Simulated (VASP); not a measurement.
# Sr12HO in VASP: further runs, part 3 of 3

VASP 6.6.1.

**6. Single point, PBE+D3(BJ)**

File INCAR:

```
PREC     = Accurate       # precision mode
ENCUT    = 520            # plane-wave cutoff, eV
EDIFF    = 1E-6           # SCF threshold, eV
ISMEAR   = 0              # smearing method
SIGMA    = 0.15           # smearing width, eV
LREAL    = False          # projectors in reciprocal space
LASPH    = True           # aspherical terms in the spheres
NELM     = 120            # most SCF steps
ALGO     = Normal         # electronic algorithm
ISIF     = 2              # what is computed and relaxed
LWAVE    = False          # write WAVECAR
LCHARG   = True           # write CHGCAR
GGA      = PE             # functional
IVDW     = 12             # dispersion correction
LELF     = True           # ELF
LVHAR    = True         
NBANDS   = 76             # bands
GGA_COMPAT= False        
NELMDL   = -8
```

File KPOINTS:

```
Automatic mesh
0
Gamma
  3 3 1
```

File POSCAR:

```
Sr12HO
1.0
    8.5984180000      0.0000000000      0.0000000000
    4.2992090000      7.4464490000      0.0000000000
    0.0000000000      0.0000000000     18.0205790000
Sr O H
12 1 1
Direct
    0.1666667136      0.1666666890      0.0554921127
    0.6666667136      0.1666666890      0.0554921127
    0.1666666890      0.6666666219      0.0554921127
    0.6666666890      0.6666666219      0.0554921127
   -0.1680467304      0.3280791959      0.2419946107
    0.3399656377      0.3280797330      0.2419943333
   -0.1726966479      0.8453924817      0.2564093529
    0.3344352078      0.8311287702      0.2390166820
   -0.0191232993     -0.0036257550      0.4217496563
    0.5227472067     -0.0036250836      0.4217495453
   -0.0177583583      0.5355140417      0.4238647382
    0.5077477540      0.4845027476      0.4193898542
   -0.1670155460      0.8340293474      0.3982373152
   -0.3195961513      1.1391891625      0.3448785969
```

Potentials or basis: VASP PAW PBE potentials, release 64 (Sr_sv, O, H).

Run with:

```sh
$ cat potpaw_PBE.64/Sr_sv/POTCAR potpaw_PBE.64/O/POTCAR potpaw_PBE.64/H/POTCAR > POTCAR
$ mpirun -np 1 vasp_std > vasp.out
```

OUTCAR:

```text
PREC = Accurate
   ENCUT = 520
   EDIFF = 1E-6
   ISMEAR = 0
   LREAL = False
   LASPH = True
   NELM = 120
   ISIF = 2
   GGA = PE
   IVDW = 12
   NELMDL = -8
 IVDW          = 12

 ion  position               nearest neighbor table
   1  0.167  0.167  0.055-   8 4.14   6 4.18   5 4.18   3 4.30   2 4.30   2 4.30   4 4.30   4 4.30
                             3 4.30
   2  0.667  0.167  0.055-   5 4.15   6 4.15   4 4.30   1 4.30   1 4.30   3 4.30   3 4.30   4 4.30
                             7 4.34
   3  0.167  0.667  0.055-   8 4.13   6 4.20   1 4.30   4 4.30   4 4.30   2 4.30   2 4.30   1 4.30
                             7 4.42
   4  0.667  0.667  0.055-   8 4.13   5 4.20   2 4.30   3 4.30   3 4.30   1 4.30   1 4.30   2 4.30
                             7 4.42
   5  0.832  0.328  0.242-  12 4.01   9 4.08   2 4.15   7 4.18   1 4.18   4 4.20   6 4.23  11 4.23
                             8 4.30   8 4.30   6 4.37   7 4.44
   6  0.340  0.328  0.242-  12 4.01  10 4.08   2 4.15   7 4.18   1 4.18   3 4.20   5 4.23  11 4.23
                             8 4.30   8 4.30   5 4.37   7 4.44
   7  0.827  0.845  0.256-  13 2.56  14 2.71   9 3.74  10 3.74  11 3.80   5 4.18   6 4.18   8 4.31
                             8 4.31   2 4.34   4 4.42   3 4.42   6 4.44   5 4.44
   8  0.334  0.831  0.239-   3 4.13   4 4.13   1 4.14  12 4.15  10 4.22   9 4.22   6 4.30   5 4.30
                             6 4.30   5 4.30   7 4.31   7 4.31
   9  0.981  0.996  0.422-  13 2.35  14 2.63   7 3.74  10 3.94  11 3.96   5 4.08  12 4.13   8 4.22
                            12 4.47  11 4.64  10 4.66
  10  0.523  0.996  0.422-  13 2.35  14 2.63   7 3.74   9 3.94  11 3.96   6 4.08  12 4.13   8 4.22
                            12 4.47  11 4.64   9 4.66
  11  0.982  0.536  0.424-  13 2.27   7 3.80  10 3.96   9 3.96   5 4.23   6 4.23  12 4.32  12 4.32
                             9 4.64  10 4.64
  12  0.508  0.485  0.419-  14 2.90   5 4.01   6 4.01  10 4.13   9 4.13   8 4.15  11 4.32  11 4.32
                             9 4.47  10 4.47
  13  0.833  0.834  0.398-  11 2.27   9 2.35  10 2.35   7 2.56
  14  0.680  0.139  0.345-  10 2.63   9 2.63   7 2.71  12 2.90

  LATTYP: Found a hexagonal cell.
 ALAT       =     8.5984185020
 C/A-ratio  =     2.0958015705

  Lattice vectors:

 A1 = (  -4.2992090000,  -7.4464490000,   0.0000000000)
 A2 = (   8.5984180000,   0.0000000000,   0.0000000000)
 A3 = (   0.0000000000,   0.0000000000,  18.0205790000)

Analysis of symmetry for initial positions (statically):
=====================================================================
 Subroutine PRICEL returns:
 Original cell was already a primitive cell.

 Routine SETGRP: Setting up the symmetry group for a
 hexagonal supercell.

 Subroutine GETGRP returns: Found  2 space group operations
 (whereof  1 operations were pure point group operations)
 out of a pool of 24 trial point group operations.

The static configuration has the point symmetry C_1 .
 The point group associated with its full space group is C_1h.

Analysis of symmetry for dynamics (positions and initial velocities):
=====================================================================
 Subroutine PRICEL returns:
 Original cell was already a primitive cell.

 Routine SETGRP: Setting up the symmetry group for a
 hexagonal supercell.

 Subroutine GETGRP returns: Found  2 space group operations
[... 95 lines left out ...]
   NGX,Y,Z   is equivalent  to a cutoff of  12.37, 12.37, 12.92 a.u.
   NGXF,Y,Z  is equivalent  to a cutoff of  24.75, 24.75, 25.83 a.u.
 SYSTEM =  unknown system
   PREC   = accura    normal or accurate (medium, high low for compatibility)
   ISTART =      0    job   : 0-new  1-cont  2-samecut
   ICHARG =      2    charge: 1-file 2-atom 10-const
   ISPIN  =      1    spin polarized calculation?
   LNONCOLLINEAR =      F non collinear calculations
   LSORBIT =      F    spin-orbit coupling
   LASPH  =      T    aspherical Exc in radial PAW
   ENCUT  =  520.0 eV  38.22 Ry    6.18 a.u.  15.99 15.99 33.51*2*pi/ulx,y,z
   NELM   =    120;   NELMIN=  2; NELMDL= -8     # of ELM steps
   EDIFF  = 0.1E-05   stopping-criterion for ELM
   LREAL  =      F    real-space projection
   EDIFFG = 0.1E-04   stopping-criterion for IOM
   NSW    =      0    number of steps for IOM
   IBRION =     -1    ionic relax: 0-MD 1-quasi-New 2-CG
   NFREE  =      0    steps in history (QN), initial steepest desc. (CG)
   ISIF   =      2    stress and relaxation
   ISYM   =      2    0-nonsym 1-usesym 2-fastsym
   POTIM  = 0.5000    time-step for ionic-motion
   TEBEG  =    0.0;   TEEND  =   0.0 temperature during run
   PSTRESS=    0.0 pullay stress
   NELECT =     127.0000    total number of electrons
   NUPDOWN=      -1.0000    fix difference up-down
   EMIN   =  10.00;   EMAX   =-10.00  energy-range for DOS
   EFERMI =   0.00;   METHOD = LEGACY
   ISMEAR =     0;   SIGMA  =   0.15  broadening in eV -4-tet -1-fermi 0-gaus
   EFERMI_NEDOS =   21; number of points for ismear=-14 and -15
   IALGO  =     38    algorithm
   IMIX   =      4    mixing-type and parameters
     AMIX     =   0.40;   BMIX     =  1.00
     AMIX_MAG =   1.60;   BMIX_MAG =  1.00
  volume/ion in A,a.u.               =      82.42       556.17
  Fermi-wavevector in a.u.,A,eV,Ry     =   0.784568  1.482618  8.375024  0.615547
  Thomas-Fermi vector in A             =   1.888727
   LORBIT       =      0    0 simple, 1 ext, 2 COOP (PROOUT), +10 PAW based schemes
   GGA     = PE    functional components
   LHFCALC =     F    Hartree Fock is set to
   AEXX    =    0.0000 exact exchange contribution
   IVDW    =    12    specifies the selected vdW correction
   LEPSILON=     F    determine dielectric tensor
   LRPA    =     F    only Hartree local field effects (RPA)
 non-spin polarized calculation
 Gauss-broadening in eV      SIGMA  =   0.15
  energy-cutoff  :      520.00
  volume of cell :     1153.82
 maximum number of plane-waves:     31194
   NGX = 31   NGY = 31   NGZ = 67

 number of electron     126.9999995 magnetization

 Free energy of the ion-electron system (eV)
  ---------------------------------------------------
  ext. energy  EPLUGINS =         0.00000000
  ---------------------------------------------------
  free energy    TOTEN  =       -31.02537555 eV

  energy without entropy =      -30.89000523  energy(sigma->0) =      -30.95769039

 E-fermi :  -0.0578     XC(G=0):  -4.9739

 val. band max:       -0.1007946532   @ k =  -0.3333   0.3333   0.0000
 cond. band min:      -0.0261000918   @ k =   0.3333   0.0000   0.0000
 fundamental gap:      0.0746945614
 Fermi energy:        -0.0578442699

 k-point     1 :       0.0000    0.0000    0.0000
  band No.  band energies     occupation
      1     -37.0536      2.00000
      2     -37.0489      2.00000
      3     -37.0247      2.00000
      4     -37.0200      2.00000
      5     -36.9793      2.00000
      6     -36.6079      2.00000
[... 301 lines left out ...]
     74       0.8201      0.00000
     75       0.8588      0.00000
 [bands above 75 left out]

------------------------ aborting loop because EDIFF is reached ----------------------------------------

 Edisp (eV)   -1.92149

 E8    (eV) :    -1.0552

  FORCE on cell =-STRESS in cart. coord.  units (eV):
  Direction    XX          YY          ZZ          XY          YZ          ZX
  --------------------------------------------------------------------------------------
  -------------------------------------------------------------------------------------
  Total      -2.76245    -1.07608    -0.70481     0.00000    -0.86938     0.00000
  in kB      -3.83591    -1.49423    -0.97869     0.00000    -1.20721     0.00000
  external pressure =       -2.10 kB  Pullay stress =        0.00 kB

 VOLUME and BASIS-vectors are now :
 -----------------------------------------------------------------------------
  energy-cutoff  :      520.00
  volume of cell :     1153.82
      direct lattice vectors                 reciprocal lattice vectors
     8.598418000  0.000000000  0.000000000     0.116300464 -0.067146099  0.000000000
     4.299209000  7.446449000  0.000000000     0.000000000  0.134292198  0.000000000
     0.000000000  0.000000000 18.020579000     0.000000000  0.000000000  0.055492113

 POSITION                                       TOTAL-FORCE (eV/Angst)
 -----------------------------------------------------------------------------------
      2.14960      1.24107      1.00000        -0.000000      0.000830     -0.039115
      6.44881      1.24107      1.00000        -0.000000     -0.032664     -0.020885
      4.29921      4.96430      1.00000        -0.046476      0.015395      0.053527
      8.59842      4.96430      1.00000         0.046476      0.015395      0.053527
      8.56396      2.44303      4.36088        -0.020326     -0.019384      0.005910
      4.33365      2.44303      4.36088         0.020326     -0.019384      0.005910
     10.74802      6.29517      4.62065        -0.000000      0.014702      0.164872
      6.44881      6.18896      4.30722        -0.000000      0.000207      0.008588
     12.71761      7.41945      7.60017        -0.123031     -0.050789     -0.021965
      8.77842      7.41945      7.60017         0.123031     -0.050789     -0.021965
     10.74801      3.98768      7.63829         0.000000     -0.262239      0.109551
      6.44881      3.60783      7.55765        -0.000000     -0.071173     -0.016250
     10.74801      6.21056      7.17647         0.000000     -0.327336      0.052964
      6.44880      1.03646      6.21491        -0.000000      0.787231     -0.334671
 -----------------------------------------------------------------------------------
    total drift:                               -0.030196      0.000069      0.000240

  FREE ENERGIE OF THE ION-ELECTRON SYSTEM (eV)
  ---------------------------------------------------
  free  energy   TOTEN  =       -32.9468675193 eV

  energy  without entropy=      -32.8114971915  energy(sigma->0) =      -32.87918236
```

Wall time 32 min (1 thread of Intel Xeon Platinum 8259CL at 2.50GHz (Skylake/Cascade Lake), shared host); peak memory 1.1 GiB.

Results:

- Free energy: -32.9469 eV
- Largest force: 0.855 eV/Å
- Band gap on the k mesh: zero (an odd number of electrons rules out a gap without spin polarisation)
- Dispersion energy per atom: -0.137 eV

Forces on the atoms (eV/Å):
```
Sr   0.000  0.001 -0.039
Sr   0.000 -0.033 -0.021
Sr  -0.046  0.015  0.054
Sr   0.046  0.015  0.054
Sr  -0.020 -0.019  0.006
Sr   0.020 -0.019  0.006
Sr   0.000  0.015  0.165
Sr   0.000  0.000  0.009
Sr  -0.123 -0.051 -0.022
Sr   0.123 -0.051 -0.022
Sr   0.000 -0.262  0.110
Sr   0.000 -0.071 -0.016
O    0.000 -0.327  0.053
H    0.000  0.787 -0.335
```

Levels at points of the mesh, in eV from the Fermi level:
```csv
k point,band 60,band 61,band 62,band 63,band 64,band 65,band 66,band 67
"(0.00, 0.00, 0.00)",-0.65,-0.62,-0.56,-0.32,-0.18,0.10,0.17,0.24
```

Caveat: an odd number of electrons without spin polarisation forces a metal; a magnetic or distorted state may lie lower.

**7. Summary**

```csv
cell,gap on the mesh (eV),largest force (eV/Å)
"as given, atomic positions A",none,0.06
"as given, atomic positions B",none,0.82
"as given, atomic positions C",none,0.08
"as given, atomic positions D",none,0.86
```

Alike in all rows: task single point; level PBE+D3(BJ); potentials or basis VASP PAW PBE potentials, release 64 (Sr_sv, O, H); no spin polarisation; k mesh 3 × 3 × 1; cutoff (eV) 520; smearing gaussian 0.15 eV.

Caveats: an odd number of electrons without spin polarisation forces a metal; a magnetic or distorted state may lie lower.

Absolute energies hang on the potentials; compare differences alone.

The gap in the log of VASP goes by the Fermi energy; the results here count the filled bands.